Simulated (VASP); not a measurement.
## TiSi2: structure and properties in VASP

Aim: relax TiSi2, then compute properties on the relaxed cell. The steps: relaxing cell and atoms (PBE + D3), second relaxation, density, ELF and potential (PBE + D3), bands along the symmetry lines (PBE + D3), total and projected DOS (PBE + D3), field gradients at the nuclei (PBE + D3), volume scan with PBE + D3, fit for PBE + D3 and band structure (PBE + D3), changed input. The start is a computed cell from the Materials Project.

Method: PBE with D3; plane waves and PAW (Ti_sv, Si), in VASP 6.6.1.

Most raw output is cut from this account.

### Step 1. Starting point

Before any relaxation, the start is as follows. The structure is orthorhombic, space group Fddd (No. 70). The conventional cell has a = 4.779 Å, b = 8.235 Å, c = 8.526 Å, α = 90.00°, β = 90.00°, γ = 90.00°. Ti has 10 Si at 2.55 to 2.78 Å nearest. Nearest to Si lie 5 Si at 2.52 to 2.79 Å and 5 Ti at 2.55 to 2.78 Å. Farther neighbours are not listed.

### Step 2. Relaxing cell and atoms (PBE + D3)

The start need not lie at this functional's minimum. ISIF = 3 frees volume, shape and positions, and EDIFFG sets the threshold on forces and stress at which the search stops. PBE, the usual starting point, adds the gradient of the density. A dispersion term adds the long-range attraction that semilocal functionals lack. D3 makes the C6 coefficients depend on coordination; zero damping switches the term off at short range.

Input file INCAR:

```
SYSTEM = TiSi2
PREC = Accurate
ENCUT = 400
EDIFF = 1E-06
NELM = 100
ISMEAR = 0
SIGMA = 0.05
LREAL = .FALSE.
ALGO = Normal
GGA = PE
IVDW = 11
NBANDS = 26
LORBIT = 11
LWAVE = .FALSE.
LCHARG = .FALSE.
KPAR = 2
IBRION = 2
NSW = 60
ISIF = 3
EDIFFG = -0.01
```

Input file POSCAR:

```
TiSi2
1.0
    0.0000000000      4.1175163063      4.2628978354
    2.3895119538      0.0000000000      4.2628978354
    2.3895119538      4.1175163063      0.0000000000
Ti Si
2 4
Direct
    0.7500000000      0.7500000000      0.7500000000
    0.5000000000      0.5000000000      0.5000000000
    0.4125656100      0.0874343900      0.4125656100
    0.0874343900      0.4125656100      0.0874343900
    0.1625656100      0.8374343900      0.1625656100
    0.8374343900      0.1625656100      0.8374343900
```

Input file KPOINTS:

```
Automatic mesh
0
Gamma
6 6 6
0 0 0
```

PAW data sets: Ti_sv and Si (PBE family, release 64).

Started as:

```sh
$ mpirun -np 2 vasp_std
```

It took 2.9 min on 2 MPI ranks of Intel Xeon Platinum 8488C (Sapphire Rapids), shared host; peak memory 0.46 GiB.

The k-mesh is coarse for a metal. Dispersion corrections of this kind ignore metallic screening and tend to overbind metals. The run keeps the 8 symmetry operations of its start, so it cannot find a distortion of lower symmetry.

The steps of the relaxation:

| step | energy less that of the first step (eV) | largest force (eV/Å) | pressure (GPa) | volume (Å³) |
| --- | --- | --- | --- | --- |
| 1 | 0.0000 | 0.0538 | -3.50 | 83.88 |
| 2 | -0.0019 | 0.0700 | 3.61 | 80.23 |
| 3 | -0.0218 | 0.0625 | -0.03 | 81.98 |
| 4 | -0.0226 | 0.0416 | 0.04 | 81.90 |
| 5 | -0.0226 | 0.0416 | 0.04 | 81.90 |
| 6 | -0.0230 | 0.0223 | 0.03 | 81.91 |
| 7 | -0.0232 | 0.0004 | 0.01 | 81.92 |

```csv
"conventional cell, symmetrised",before,after,change
a (Å),4.779,4.748,-0.6 %
b (Å),8.235,8.163,-0.9 %
c (Å),8.526,8.454,-0.8 %
volume (Å³/atom),13.98,13.65,-2.3 %
```

Final coordinates:

```xyz
6
Lattice="0.0000 4.0816 4.2271 2.3741 0.0000 4.2271 2.3741 4.0816 0.0000" Properties=species:S:1:pos:R:3 pbc="T T T"
Ti    3.5612    6.1223    6.3407
Ti    2.3741    4.0816    4.2271
Si    1.1871    3.3777    2.1136
Si    1.1871    0.7039    2.1136
Si    2.3741    1.3369    4.2271
Si    2.3741    6.8262    4.2271
```

This step gave:

```
electrons                       : 40
bands                           : 26
irreducible k-points            : 46
symmetry operations             : 8
free energy (TOTEN)             : -42.81 eV
energy at zero smearing         : -42.81 eV
Fermi energy                    : 10.55 eV
pressure                        : 0.01498 GPa
metallic                        : yes
SCF cycles over all ionic steps : 53
```

It ends with forces under 0.001 eV/Å and a pressure of 0.01 GPa.

### Step 3. Second relaxation

The basis stayed that of the start cell while the cell moved. A rerun from the cell reached resets it; the error of the finite cutoff stays.

INCAR is that of step 2.

Input file POSCAR:

```
TiSi2
1.0
    0.0000000000      4.0815558626      4.2271379843
    2.3741143990      0.0000000000      4.2271379843
    2.3741143990      4.0815558626      0.0000000000
Ti Si
2 4
Direct
    0.7500000000      0.7500000000      0.7500000000
    0.5000000000      0.5000000000      0.5000000000
    0.4137701645      0.0862298355      0.4137701645
    0.0862298355      0.4137701645      0.0862298355
    0.1637701645      0.8362298355      0.1637701645
    0.8362298355      0.1637701645      0.8362298355
```

KPOINTS is that of step 2.

Started as:

```sh
$ mpirun -np 2 vasp_std
```

Elapsed: 50 s, on 2 MPI ranks; peak memory 0.43 GiB; 98 s of CPU time.

Little changed from the start: no atom moved by 0.005 Å and no cell edge by 0.1 %.

This step gave:

```
free energy (TOTEN)             : -42.80 eV
energy at zero smearing         : -42.80 eV
pressure                        : 0.004690 GPa
SCF cycles over all ionic steps : 14
```

It ends with a largest force of 0.001 eV/Å and a pressure of 0.00 GPa. The volume moved by under 0.01 %: the run met its threshold at the first step.

### Step 4. Density, ELF and potential (PBE + D3)

The relaxed cell gets a fresh self-consistent run, on a basis set for its own volume, to fix the density and to check the remaining stress.

Edit INCAR of step 3 so:

```diff
@@ -14,7 +14,5 @@
 LWAVE = .FALSE.
-LCHARG = .FALSE.
-KPAR = 2
-IBRION = 2
-NSW = 60
-ISIF = 3
-EDIFFG = -0.01
+LCHARG = .TRUE.
+ISIF = 2
+LELF = .TRUE.
+LVHAR = .TRUE.
```

POSCAR is that of step 3.

KPOINTS is that of step 3.

Started as:

```sh
$ mpirun -np 2 vasp_std
```

The job ended after 57 s (2 MPI ranks; peak memory 0.36 GiB; 1.8 min of CPU time).

Numbers from this step:

| Item | Value |
| --- | --- |
| SCF cycles | 14 |

Valence electrons inside each PAW sphere by angular momentum. Sphere charges, by row:

| atom | s (e) | p (e) | d (e) | tot (e) |
| --- | --- | --- | --- | --- |
| Ti1 | 2.177 | 6.176 | 2.088 | 10.44 |
| Ti2 | 2.177 | 6.176 | 2.088 | 10.44 |
| Si3 | 0.77 | 0.876 | 0 | 1.646 |
| Si4 | 0.77 | 0.876 | 0 | 1.646 |
| Si5 | 0.77 | 0.876 | 0 | 1.646 |
| Si6 | 0.77 | 0.876 | 0 | 1.646 |

Electrostatic potential energy in the bc plane of the conventional cell at fractional x = 0.000, with atoms of Ti and Si within 0.2 Å of it. With pseudopotentials it is smooth inside the atoms' cores, unlike the true potential.

Ten even steps from '_' (-83 eV) to '@' (1 eV), each cell a mean:
```
@@%%==____==%%@@@@##--::::++%%@@@@**..__..**@@
@@@@##++++##@@@@@@%%**++++##@@@@@@%%**==**%%@@
@@@@@@@@@@@@@@@@@@@@@@%%%%@@@@@@@@@@@@@@@@@@@@
@@@@@@@@@@@@@@@@@@@@@@@@@@@@@@@@@@@@@@@@@@@@@@
@@@@@@@@@@@@@@@@@@@@@@@@@@@@@@@@@@@@@@@@@@@@@@
@@@@@@@@@@@@@@@@@@@@@@@@@@@@@@@@@@@@@@@@@@@@@@
@@@@@@@@@@@@@@@@@@@@@@@@@@@@@@@@@@@@@@@@@@@@@@
@@@@@@@@@@@@@@@@@@@@@@@@@@@@@@@@@@@@@@@@@@@@@@
%%@@@@@@@@@@@@@@@@@@@@@@@@@@@@@@@@@@@@@@@@@@%%
++**%%@@@@@@##++++##@@@@@@%%**++**%%@@@@@@##++
::==##@@@@%%==____==%%@@@@**..__..##@@@@%%++::
::--**@@@@%%::____--%%@@@@**______**@@@@%%==::
--++%%@@@@@@++::::**%%@@@@##--..--##@@@@@@**--
**%%@@@@@@@@%%####%%@@@@@@@@%%##%%@@@@@@@@%%##
@@@@@@@@@@@@@@@@@@@@@@@@@@@@@@@@@@@@@@@@@@@@@@
@@@@@@@@@@@@@@@@@@@@@@@@@@@@@@@@@@@@@@@@@@@@@@
@@@@@@@@@@@@@@@@@@@@@@@@@@@@@@@@@@@@@@@@@@@@@@
@@@@@@@@@@@@@@@@@@@@@@@@@@@@@@@@@@@@@@@@@@@@@@
@@@@@@@@@@@@@@@@@@@@@@@@@@@@@@@@@@@@@@@@@@@@@@
@@@@@@@@@@@@@@@@@@@@@@@@@@@@@@@@@@@@@@@@@@@@@@
@@@@%%####%%@@@@@@@@%%####%%@@@@@@@@%%##%%@@@@
@@%%**::::**@@@@@@##++--==**@@@@@@##--::==%%@@
@@%%--____--%%@@@@**--::::==%%@@@@++______**@@
```
Columns run along b (8.2 Å; values clipped at the 3rd and 97th percentile), rows up along c (8.5 Å), edges of the conventional cell, whose origin can differ from the input's. Atoms in or near the plane, at fractional coordinates: Ti at (0.50, 0.00), Ti at (0.00, 0.50), Si at (0.16, 0.00), Si at (0.66, 0.50), Si at (0.84, 0.00), Si at (0.34, 0.50).

ELF in the bc plane of the conventional cell at fractional x = 0.000, with atoms of Ti and Si within 0.2 Å of it. It is the smooth field of the valence electrons, not physical close to the nuclei.

Ten even steps from '0' (0.12) to '9' (0.94), each cell a mean:
```
45311575116983036631244
24556764102431036765553
02577654310001234567641
02465323443334542245531
23443102566556641024542
45542002565555531013555
56652013543224541014665
33443235542013554224543
00133467752014676543210
32014676554235656763013
86115752135444213662038
97215740035454102662049
64015763344345435762026
10024677763124677653101
11333356652013665433321
45552124542113543124554
56652002454334531014665
34542002566556531013554
12453113565455541124531
02566433431112333456631
13677664200110135677642
34534675104652036753454
45300475027994037620145
```
Columns run along b (8.2 Å), rows up along c (8.5 Å), edges of the conventional cell, whose origin can differ from the input's. Atoms in or near the plane, at fractional coordinates: Ti at (0.50, 0.00), Ti at (0.00, 0.50), Si at (0.16, 0.00), Si at (0.66, 0.50), Si at (0.84, 0.00), Si at (0.34, 0.50).

Valence density in the bc plane of the conventional cell at fractional x = 0.000, with atoms of Ti and Si within 0.2 Å of it. It is the smooth field of the valence electrons, not physical close to the nuclei.

Values in units of 1e0 e/Å³, 12 rows by 16 columns, each cell a mean:
```
0.3 0.3 0.2 0.3 0.4 0.2 0.6 4.3 5.8 1.3 0.2 0.3 0.4 0.2 0.3 0.3
0.2 0.3 0.4 0.3 0.2 0.2 0.2 0.3 0.4 0.3 0.2 0.2 0.3 0.4 0.3 0.2
0.2 0.3 0.3 0.3 0.2 0.3 0.3 0.3 0.3 0.3 0.3 0.2 0.2 0.3 0.3 0.2
0.3 0.3 0.3 0.2 0.2 0.3 0.3 0.2 0.2 0.3 0.3 0.3 0.2 0.2 0.3 0.3
0.7 0.3 0.2 0.2 0.3 0.4 0.3 0.2 0.2 0.3 0.4 0.4 0.3 0.2 0.3 0.6
8.3 1.8 0.3 0.3 0.3 0.1 0.3 0.3 0.3 0.3 0.1 0.2 0.4 0.3 0.8 6.2
5.8 1.3 0.2 0.3 0.4 0.2 0.3 0.3 0.3 0.3 0.2 0.3 0.4 0.2 0.6 4.3
0.4 0.3 0.2 0.2 0.3 0.4 0.3 0.2 0.2 0.3 0.4 0.3 0.2 0.2 0.2 0.3
0.3 0.3 0.3 0.2 0.2 0.3 0.3 0.2 0.2 0.3 0.3 0.3 0.2 0.3 0.3 0.3
0.2 0.3 0.3 0.3 0.2 0.2 0.3 0.3 0.3 0.3 0.3 0.2 0.2 0.3 0.3 0.2
0.2 0.3 0.4 0.4 0.3 0.2 0.3 0.6 0.7 0.3 0.2 0.2 0.3 0.4 0.3 0.2
0.3 0.3 0.1 0.2 0.4 0.3 0.8 6.2 8.3 1.8 0.3 0.3 0.3 0.1 0.3 0.3
```
Columns run along b (8.2 Å), rows up along c (8.5 Å), edges of the conventional cell, whose origin can differ from the input's. Atoms in or near the plane, at fractional coordinates: Ti at (0.50, 0.00), Ti at (0.00, 0.50), Si at (0.16, 0.00), Si at (0.66, 0.50), Si at (0.84, 0.00), Si at (0.34, 0.50).

In this run the pressure is 0.00 GPa, small enough to go on.

### Step 5. Bands along the symmetry lines (PBE + D3)

Levels along the symmetry lines show where the bands peak and cross; KPOINTS_OPT computes them in the converged potential.

Input file INCAR:

```
SYSTEM = TiSi2
PREC = Accurate
ENCUT = 400
EDIFF = 1E-06
NELM = 100
ISMEAR = 0
SIGMA = 0.05
LREAL = .FALSE.
ALGO = Normal
GGA = PE
IVDW = 11
NBANDS = 36
LORBIT = 11
LWAVE = .FALSE.
LCHARG = .FALSE.
KPAR = 2
```

POSCAR is that of step 4.

KPOINTS is that of step 4.

Input file KPOINTS_OPT:

```
Line mode
16
Line-mode
Reciprocal
  0.00000000   0.00000000   0.00000000 GAMMA
  0.50000000   0.00000000   0.50000000 Y

  0.50000000   0.00000000   0.50000000 Y
  1.00000000   0.50000000   0.50000000 T

  1.00000000   0.50000000   0.50000000 T
  0.50000000   0.50000000   0.00000000 Z

  0.50000000   0.50000000   0.00000000 Z
  0.00000000   0.00000000   0.00000000 GAMMA

  0.00000000   0.00000000   0.00000000 GAMMA
  0.00000000   0.41344355   0.41344355 X

  0.00000000   0.41344355   0.41344355 X
  0.50000000   0.24427415   0.74427415 A1

  0.50000000   0.24427415   0.74427415 A1
  0.50000000   0.00000000   0.50000000 Y

  1.00000000   0.50000000   0.50000000 T
  1.00000000   0.58655645   0.58655645 X1

  0.00000000   0.41344355   0.41344355 X
  0.50000000   0.75572585   0.25572585 A

  0.50000000   0.75572585   0.25572585 A
  0.50000000   0.50000000   0.00000000 Z

  0.50000000   0.50000000   0.50000000 L
  0.00000000   0.00000000   0.00000000 GAMMA
```

Started as:

```sh
$ mpirun -np 2 vasp_std
```

It took 3 min on 2 MPI ranks; peak memory 0.56 GiB; 6 min of CPU time.

Numbers from this step:

- SCF cycles: 15
- bands: 36
- pressure: -0.004639 GPa

The electronic bands at the labelled points (eV, zero at the Fermi level; # counts the bands kept):

| point | #8 | #9 | #10 | #11 | #12 | #13 | #14 | #15 |
| --- | --- | --- | --- | --- | --- | --- | --- | --- |
| Γ | -2.38 | -2.13 | -1.86 | -1.47 | -1.02 | 2.06 | 3.14 | 3.44 |
| 0.47 of the way | -1.94 | -1.67 | -1.57 | -1.48 | -1.26 | 1.68 | 3.07 | 3.13 |
| Y | -2.45 | -2.45 | -0.95 | -0.95 | 1.25 | 1.25 | 3.35 | 3.35 |
| 0.47 of the way | -1.23 | -1.23 | -0.83 | -0.83 | 0.97 | 0.97 | 2.69 | 2.69 |
| T | -1.24 | -1.24 | -0.73 | -0.73 | 0.82 | 0.82 | 2.30 | 2.30 |
| 0.47 of the way | -1.38 | -1.38 | -0.50 | -0.50 | 0.68 | 0.68 | 2.03 | 2.03 |
| Z | -1.65 | -1.65 | -1.08 | -1.08 | 0.72 | 0.72 | 3.25 | 3.25 |
| 0.47 of the way | -1.88 | -1.74 | -1.72 | -1.32 | -1.18 | 1.41 | 3.19 | 3.23 |
| Γ | -2.38 | -2.13 | -1.86 | -1.47 | -1.02 | 2.06 | 3.14 | 3.44 |
| 0.47 of the way | -2.43 | -0.49 | -0.40 | -0.20 | -0.13 | 1.65 | 1.79 | 2.12 |
| X | -1.43 | -0.51 | -0.01 | 0.02 | 0.71 | 0.90 | 1.81 | 2.55 |
| 0.47 of the way | -1.40 | -0.73 | -0.35 | 0.06 | 0.89 | 1.26 | 1.27 | 1.90 |
| A1 | -1.77 | -1.77 | -1.48 | -1.48 | 1.37 | 1.37 | 2.17 | 2.17 |
| 0.53 of the way | -1.68 | -1.68 | -1.22 | -1.22 | 1.32 | 1.32 | 2.80 | 2.80 |
| Y | -2.45 | -2.45 | -0.95 | -0.95 | 1.25 | 1.25 | 3.35 | 3.35 |
| jump to T | -1.24 | -1.24 | -0.73 | -0.73 | 0.82 | 0.82 | 2.30 | 2.30 |
| 0.53 of the way | -1.12 | -0.88 | -0.52 | -0.34 | 0.79 | 0.86 | 2.05 | 2.50 |
| X1 | -1.43 | -0.51 | -0.01 | 0.02 | 0.71 | 0.90 | 1.81 | 2.55 |
| jump to X | -1.43 | -0.51 | -0.01 | 0.02 | 0.71 | 0.90 | 1.81 | 2.55 |
| 0.53 of the way | -1.85 | -0.69 | -0.65 | -0.59 | 1.18 | 1.30 | 2.27 | 2.37 |
| A | -1.77 | -1.77 | -1.48 | -1.48 | 1.37 | 1.37 | 2.17 | 2.17 |
| 0.53 of the way | -1.81 | -1.81 | -1.25 | -1.25 | 1.14 | 1.14 | 1.92 | 1.92 |
| Z | -1.65 | -1.65 | -1.08 | -1.08 | 0.72 | 0.72 | 3.25 | 3.25 |
| jump to L | -2.05 | -1.16 | -0.10 | 0.08 | 0.97 | 1.35 | 1.69 | 2.24 |
| 0.47 of the way | -1.84 | -1.49 | -1.25 | -0.96 | -0.35 | 1.37 | 2.62 | 2.67 |
| Γ | -2.38 | -2.13 | -1.86 | -1.47 | -1.02 | 2.06 | 3.14 | 3.44 |

Of the projections kept (Ti, Si), the largest for each band there; the rest of the weight can lie on other orbitals:

| point | #8 | #9 | #10 | #11 | #12 | #13 | #14 | #15 |
| --- | --- | --- | --- | --- | --- | --- | --- | --- |
| Γ | Ti 0.55 | Si 0.82 | Ti 0.50 | Ti 0.66 | Ti 0.88 | Ti 1.00 | Ti 0.90 | Ti 0.99 |
| Y | Si 0.58 | Si 0.58 | Ti 0.83 | Ti 0.83 | Ti 0.91 | Ti 0.91 | Ti 0.85 | Ti 0.85 |
| T | Ti 0.61 | Ti 0.61 | Ti 0.77 | Ti 0.77 | Ti 0.90 | Ti 0.90 | Ti 0.76 | Ti 0.76 |
| Z | Ti 0.52 | Ti 0.52 | Ti 0.89 | Ti 0.89 | Ti 0.77 | Ti 0.77 | Ti 0.81 | Ti 0.81 |
| Γ | Ti 0.55 | Si 0.82 | Ti 0.50 | Ti 0.66 | Ti 0.88 | Ti 1.00 | Ti 0.90 | Ti 0.99 |
| X | Ti 0.63 | Ti 0.80 | Ti 0.88 | Ti 0.82 | Ti 0.90 | Ti 0.94 | Ti 0.55 | Ti 0.92 |

There is no gap at this level.

Of the bands kept, 4 cross the Fermi level on this path.

### Step 6. Total and projected DOS (PBE + D3)

A density of states needs more k-points than a total energy; ISMEAR = -5 takes tetrahedra, and LORBIT projects the states on the PAW spheres. The mesh is finer than in the run before.

Edit INCAR of step 5 so:

```diff
@@ -5,3 +5,3 @@
 NELM = 100
-ISMEAR = 0
+ISMEAR = -5
 SIGMA = 0.05
@@ -16 +16,2 @@
 KPAR = 2
+NEDOS = 2001
```

POSCAR is that of step 5.

Input file KPOINTS:

```
Automatic mesh
0
Gamma
9 9 9
0 0 0
```

Started as:

```sh
$ mpirun -np 2 vasp_std
```

It took 2.5 min on 2 MPI ranks; peak memory 0.65 GiB.

With tetrahedra the forces and stress of a metal are not exact derivatives of the energy.

This step gave:

```
SCF cycles             : 14
irreducible k-points   : 125
free energy (TOTEN)    : -42.78 eV
Fermi energy           : 10.45 eV
pressure               : 0.02245 GPa
DOS at the Fermi level : 2.272 states/eV/cell
```

The density of states has structure finer than the step of the table below, so its rows give means over 0.5 eV, whole bins alone (the curve runs from -12.0 to 3.88 eV). Peaks (eV: height): total -1.01: 5.80, 2.78: 10.2, 2.93: 8.61, 3.77: 7.73; Ti d 1.46: 2.64, 2.78: 6.14, 2.93: 5.50, 3.77: 3.63; Si p -2.77: 0.739, -2.04: 0.938, -1.56: 0.866, -1.26: 0.873; Si s -10.71: 0.644, -7.95: 0.630, 2.78: 0.591, 3.26: 0.548.

States under -12.0 eV and over 3.9 eV are left out. Density of states against energy, zero at the Fermi level; means over each step; values in states/eV/cell:

```
energy (eV)  total     Ti d    Si p    Si s
      -11.5  0.732  0.00230  0.0181   0.260
      -11.0   1.09  0.00620  0.0363   0.386
      -10.5   1.28   0.0119  0.0522   0.451
      -10.0  0.684   0.0107  0.0370   0.231
       -9.5   1.21   0.0258  0.0789   0.391
       -9.0   1.13   0.0292  0.0830   0.357
       -8.5   1.13   0.0347  0.0833   0.359
       -8.0   1.89   0.0804   0.158   0.565
       -7.5   1.23   0.0626   0.115   0.359
       -7.0   1.05   0.0550   0.107   0.291
       -6.5   1.32   0.0741   0.131   0.371
       -6.0   1.69   0.0923   0.182   0.445
       -5.5   1.01   0.0708   0.156   0.179
       -5.0   1.73    0.108   0.366   0.141
       -4.5   2.17    0.183   0.452   0.177
       -4.0   2.14    0.195   0.454   0.164
       -3.5   2.14    0.219   0.455   0.168
       -3.0   2.63    0.364   0.557   0.143
       -2.5   3.19    0.509   0.684   0.145
       -2.0   3.92    0.864   0.806   0.116
       -1.5   4.56     1.35   0.800  0.0864
       -1.0   5.04     1.98   0.676  0.0649
       -0.5   3.15     1.44   0.376  0.0397
        0.0   2.22     1.13   0.232  0.0256
        0.5   1.38    0.732   0.130  0.0188
        1.0   2.97     1.69   0.228  0.0513
        1.5   2.82     1.75   0.161  0.0714
        2.0   1.94    0.939   0.244   0.105
        2.5   4.62     2.57   0.460   0.213
        3.0   7.45     4.69   0.452   0.437
        3.5   4.23     2.24   0.290   0.318
```

The finer mesh and the other smearing move the Fermi level by -0.10 eV from the 6×6×6 run, one measure of the sampling error in the zero of the bands above. Of the states within 0.3 eV of the Fermi level, the largest shares in the PAW spheres are Ti d 51 % and Si p 10 %. The rest lies in smaller channels or between the spheres.

### Step 7. Field gradients at the nuclei (PBE + D3)

Field gradients probe how far the charge around each nucleus departs from cubic symmetry; LASPH keeps the non-spherical terms inside the spheres.

Input file INCAR:

```
SYSTEM = TiSi2
PREC = Accurate
ENCUT = 400
EDIFF = 1E-07
NELM = 100
ISMEAR = 0
SIGMA = 0.05
LREAL = .FALSE.
ALGO = Normal
GGA = PE
IVDW = 11
NBANDS = 26
LORBIT = 11
LWAVE = .FALSE.
LCHARG = .FALSE.
KPAR = 2
LEFG = .TRUE.
LASPH = .TRUE.
```

POSCAR is that of step 6.

Input file KPOINTS:

```
Automatic mesh
0
Gamma
6 6 6
0 0 0
```

Started as:

```sh
$ mpirun -np 2 vasp_std
```

Wall time 51 s (2 MPI ranks); peak memory 0.43 GiB; 1.7 min of CPU time.

Numbers from this step:

```yaml
scf_cycles: 16
bands: 26
irreducible_k_points: 46
free_energy_toten: -42.80 eV
fermi_energy: 10.55 eV
pressure: -0.008737 GPa
```

Electric field gradients, by row:

| atom | Vxx (V/Å²) | Vyy (V/Å²) | Vzz (V/Å²) | asymmetry |
| --- | --- | --- | --- | --- |
| Ti1 | -7.113 | -3.73 | 10.84 | 0.312 |
| Ti2 | -7.113 | -3.73 | 10.84 | 0.312 |
| Si3 | 20.2 | 13.82 | -34.02 | 0.188 |
| Si4 | 20.2 | 13.82 | -34.02 | 0.188 |
| Si5 | 20.2 | 13.82 | -34.02 | 0.188 |
| Si6 | 20.2 | 13.82 | -34.02 | 0.188 |

The largest gradient, -34.02 V/Å², sits on Si3 and like sites; the stable nuclei of Si have no quadrupole moment in their ground state, so NMR and NQR don't see it.

### Step 8. Volume scan with PBE + D3

An equation of state needs energies on both sides of the minimum, all on one mesh and cutoff.

Edit INCAR of step 7 so:

```diff
@@ -3,3 +3,3 @@
 ENCUT = 400
-EDIFF = 1E-07
+EDIFF = 1E-06
 NELM = 100
@@ -16,3 +16,2 @@
 KPAR = 2
-LEFG = .TRUE.
-LASPH = .TRUE.
+ISIF = 2
```

Edit POSCAR of step 7 so:

```diff
@@ -2,5 +2,5 @@
 1.0
-    0.0000000000      4.0815558626      4.2271379843
-    2.3741143990      0.0000000000      4.2271379843
-    2.3741143990      4.0815558626      0.0000000000
+    0.0000000000      3.9982354249      4.1408456490
+    2.3256494858      0.0000000000      4.1408456490
+    2.3256494858      3.9982354249      0.0000000000
 Ti Si
```

KPOINTS is that of step 7.

Started as:

```sh
$ mpirun -np 2 vasp_std
```

It took 47 s on 2 MPI ranks; peak memory 0.41 GiB.

The scan keeps the cell's shape and the fractional positions fixed.

Numbers from this step:

```yaml
scf_cycles: 14
free_energy_toten: -42.63 eV
energy_at_zero_smearing: -42.63 eV
fermi_energy: 11.32 eV
pressure: 11.16 GPa
```

The pressure here is 11.16 GPa.

### Step 9. Volume scan with PBE + D3 (run 2)

INCAR is that of step 8.

Edit POSCAR of step 8 so:

```diff
@@ -2,5 +2,5 @@
 1.0
-    0.0000000000      3.9982354249      4.1408456490
-    2.3256494858      0.0000000000      4.1408456490
-    2.3256494858      3.9982354249      0.0000000000
+    0.0000000000      4.0263929402      4.1700074947
+    2.3420278387      0.0000000000      4.1700074947
+    2.3420278387      4.0263929402      0.0000000000
 Ti Si
```

KPOINTS is that of step 8.

Started as:

```sh
$ mpirun -np 2 vasp_std
```

It took 44 s on 2 MPI ranks; peak memory 0.41 GiB.

This step gave:

- free energy (TOTEN): -42.73 eV
- energy at zero smearing: -42.73 eV
- Fermi energy: 11.06 eV
- pressure: 7.035 GPa

The pressure falls from 11.16 to 7.03 GPa.

The run ends at a pressure of 7.03 GPa, with forces up to 0.020 eV/Å.

(Part 1 of 2 ends here.)

[Lines on the potential files, build, host, timing and source positions are cut from VASP's logs without a mark.]

[Logs are printed without paths, hosts, clocks, repeated set-up lines and the standing remarks that a program may print on its own settings, such as how far it seeks lower states.]

[Hosts, paths, dates, database ids (printed as entryN), source tags and the programs' standing remarks are cut or masked in the printed files.]

[A measured line is paired with the nearest computed mode of its activity, which favours agreement.]

[In band tables of VASP the shares of atoms and orbitals are scaled to a sum of 1 inside the atoms' spheres.]
